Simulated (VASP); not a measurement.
OSZICAR of a VASP run on Mg2Si (antifluorite):

OSZICAR:
```
       N       E                     dE             d eps       ncg     rms          rms(c)
DAV:   1     0.988145419026E+01    0.98815E+01   -0.29514E+03   256   0.745E+02
DAV:   2    -0.496717507880E+01   -0.14849E+02   -0.13845E+02   392   0.652E+01
DAV:   3    -0.525186069362E+01   -0.28469E+00   -0.28469E+00   312   0.106E+01
DAV:   4    -0.525338687567E+01   -0.15262E-02   -0.15262E-02   440   0.874E-01
DAV:   5    -0.525338790861E+01   -0.10329E-05   -0.10329E-05   312   0.209E-02    0.331E+00
DAV:   6    -0.469845053381E+01    0.55494E+00   -0.15784E+00   296   0.531E+00    0.172E+00
DAV:   7    -0.464744678310E+01    0.51004E-01   -0.44880E-01   352   0.312E+00    0.909E-01
DAV:   8    -0.465454672562E+01   -0.70999E-02   -0.15612E-02   288   0.120E+00    0.180E-01
DAV:   9    -0.465457163823E+01   -0.24913E-04   -0.92450E-05   416   0.759E-02    0.119E-01
DAV:  10    -0.465466388130E+01   -0.92243E-04   -0.17692E-04   280   0.104E-01    0.175E-02
DAV:  11    -0.465466041763E+01    0.34637E-05   -0.22159E-05   320   0.210E-02    0.352E-03
DAV:  12    -0.465466087504E+01   -0.45742E-06   -0.11913E-06   320   0.942E-03    0.128E-03
DAV:  13    -0.465466083576E+01    0.39281E-07   -0.48454E-08   256   0.179E-03
   1 F= -.46546608E+01 E0= -.46546608E+01  d E =-.287312E-08
```

Q: Which electronic solver shows in the log?

A: It is blocked Davidson (ALGO = Normal, or the opening steps of other solvers). The INCAR had ALGO = Normal.

Q: Can the final energy be trusted as converged?

A: Self-consistency was reached. It stopped with EDIFF = 1E-7, NELM = 100 (optB88-vdW, plane waves, VASP's PBE PAW potentials (set 64)).

The compound is Mg2Si in the antifluorite structure. This cell is one point of a volume scan, at 1.03 of the reference volume.
